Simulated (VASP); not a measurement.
Method: PW91 GGA, VASP's PBE PAW potentials (set 64) (plane waves; VASP 6.6.1).

Input for VASP

**KPOINTS**
```
Automatic mesh
0
Gamma
11 11 11
0 0 0
```

### INCAR
```
ALGO=Normal
EDIFF=1E-6
EDIFFG=-0.02
ENCUT=520
GGA=91
IBRION=2
ISIF=3
ISMEAR=1
ISPIN=2
LASPH=.TRUE.
LCHARG=.FALSE.
LMAXMIX=4
LORBIT=10
LREAL=.FALSE.
LWAVE=.FALSE.
MAGMOM=4.0 -4.0 2*0.0
NELM=100
NSW=60
PREC=Accurate
SIGMA=0.1
SYSTEM=FeO
```

File POSCAR:
```
FeO
1
    4.4971815019     2.4785848016     2.4785848016
    2.4785848016     4.4971815019     2.4785848016
    2.4785848016     2.4785848016     4.4971815019
Fe O
2 2
Direct
  0.0000000000   0.0000000000   0.0000000000
  0.5000000000   0.5000000000   0.5000000000
  0.2500000000   0.2500000000   0.2500000000
  0.7500000000   0.7500000000   0.7500000000
```

POTCAR, in this order: Fe O (PBE.64 set). Program: vasp_std.

Output

**OSZICAR**
```
       N       E                     dE             d eps       ncg     rms          rms(c)
DAV:   1     0.257826624816E+03    0.25783E+03   -0.14099E+04 10616   0.191E+03
DAV:   2     0.740878417326E+01   -0.25042E+03   -0.24193E+03 10566   0.407E+02
DAV:   3    -0.334814601915E+02   -0.40890E+02   -0.39051E+02 15956   0.170E+02
DAV:   4    -0.353258006580E+02   -0.18443E+01   -0.17999E+01 13994   0.362E+01
DAV:   5    -0.353743431753E+02   -0.48543E-01   -0.48379E-01 15066   0.515E+00    0.221E+01
DAV:   6    -0.312543734702E+02    0.41200E+01   -0.66104E+01 16428   0.109E+02    0.249E+01
DAV:   7    -0.297875976522E+02    0.14668E+01   -0.11807E+01 16840   0.741E+01    0.123E+01
DAV:   8    -0.298740617423E+02   -0.86464E-01   -0.14275E+00 11228   0.107E+01    0.750E+00
DAV:   9    -0.298340409937E+02    0.40021E-01   -0.33410E-01 18112   0.125E+01    0.180E+00
DAV:  10    -0.298269979863E+02    0.70430E-02   -0.91316E-02 14256   0.731E+00    0.516E-01
DAV:  11    -0.298253145560E+02    0.16834E-02   -0.30246E-02 16320   0.251E+00    0.106E-01
DAV:  12    -0.298254266087E+02   -0.11205E-03   -0.15832E-03 10782   0.404E-01    0.789E-02
DAV:  13    -0.298254199584E+02    0.66503E-05   -0.33550E-04 14014   0.277E-01    0.357E-02
DAV:  14    -0.298254131459E+02    0.68125E-05   -0.21910E-05 15846   0.851E-02    0.168E-02
DAV:  15    -0.298254124692E+02    0.67673E-06   -0.60186E-06 10434   0.327E-02
   1 F= -.29825412E+02 E0= -.29824846E+02  d E =-.298254E+02  mag=     0.0000
       N       E                     dE             d eps       ncg     rms          rms(c)
DAV:   1    -0.298307498985E+02   -0.53368E-02   -0.14595E-01 12642   0.518E+00    0.589E-01
DAV:   2    -0.298260180419E+02    0.47319E-02   -0.17411E-02 12062   0.130E+00    0.385E-01
DAV:   3    -0.298259684514E+02    0.49590E-04   -0.85667E-04 14404   0.553E-01    0.148E-01
DAV:   4    -0.298258815936E+02    0.86858E-04   -0.94395E-05 16554   0.107E-01    0.821E-02
DAV:   5    -0.298258492745E+02    0.32319E-04   -0.45748E-05 12774   0.112E-01    0.283E-02
DAV:   6    -0.298258485463E+02    0.72812E-06   -0.49615E-06  9236   0.620E-02
   2 F= -.29825849E+02 E0= -.29825286E+02  d E =-.436077E-03  mag=     0.0000
```

OUTCAR:
```
------------------------ aborting loop because EDIFF is reached ----------------------------------------
  FORCE on cell =-STRESS in cart. coord.  units (eV):
  Direction    XX          YY          ZZ          XY          YZ          ZX
  --------------------------------------------------------------------------------------
  Total       -0.0582351     -0.0582351     -0.0582351     -0.0531486     -0.0531486     -0.0531486
  in kB       -2.4096332     -2.4096332     -2.4096332     -2.1991666     -2.1991666     -2.1991666
  external PRESSURE =      -2.4096332 kB  Pullay stress =       0.0000000 kB
  volume of cell :       38.72
      direct lattice vectors                 reciprocal lattice vectors
     4.502010279  2.478832023  2.478832023     0.364751842 -0.129519979 -0.129519979
     2.478832023  4.502010279  2.478832023    -0.129519979  0.364751842 -0.129519979
     2.478832023  2.478832023  4.502010279    -0.129519979 -0.129519979  0.364751842
 POSITION                                       TOTAL-FORCE (eV/Angst)
 -----------------------------------------------------------------------------------
      4.50201      2.47883      2.47883        -0.000000      0.000000      0.000000
      4.72984      4.72984      4.72984         0.000000     -0.000000      0.000000
      2.36492      2.36492      2.36492         0.000000     -0.000000     -0.000000
      7.09476      7.09476      7.09476         0.000000     -0.000000     -0.000000
 -----------------------------------------------------------------------------------
    total drift:                               -0.000000     -0.000000     -0.000000
  FREE ENERGIE OF THE ION-ELECTRON SYSTEM (eV)
  ---------------------------------------------------
  free  energy   TOTEN  =       -29.8258485463 eV

  energy  without entropy=      -29.8241597117  energy(sigma->0) =      -29.82528560

 total charge

# of ion       s       p       d       tot
------------------------------------------
    1        0.296   0.371   6.151   6.818
    2        0.296   0.371   6.151   6.818
    3        1.562   3.423   0.000   4.984
    4        1.562   3.423   0.000   4.984
--------------------------------------------------
tot          3.715   7.587  12.302  23.604

 magnetization (x)

# of ion       s       p       d       tot
------------------------------------------
    1       -0.001  -0.007   3.364   3.356
    2        0.001   0.007  -3.364  -3.356
    3        0.000   0.000   0.000   0.000
    4        0.000   0.000   0.000   0.000
--------------------------------------------------
tot          0.000   0.000   0.000   0.000

 reached required accuracy - stopping structural energy minimisation
```
(Selected blocks of OUTCAR.)

File CONTCAR:
```
FeO
   1.00000000000000
     4.5020102792807917    2.4788320231517345    2.4788320231517345
     2.4788320231517345    4.5020102792807917    2.4788320231517345
     2.4788320231517345    2.4788320231517345    4.5020102792807917
  Fe              O
     2     2
Direct
     1.0000000000000000    0.0000000000000000    0.0000000000000000
     0.5000000000000000    0.5000000000000000    0.5000000000000000
     0.2500000000000000    0.2500000000000000    0.2500000000000000
     0.7500000000000000    0.7500000000000000    0.7500000000000000
```

The compound is FeO in the rock salt, AFM-II order structure. This run relaxes it. Symmetry was kept, so distortions that lower it aren't found. The start is the result of an earlier pass.
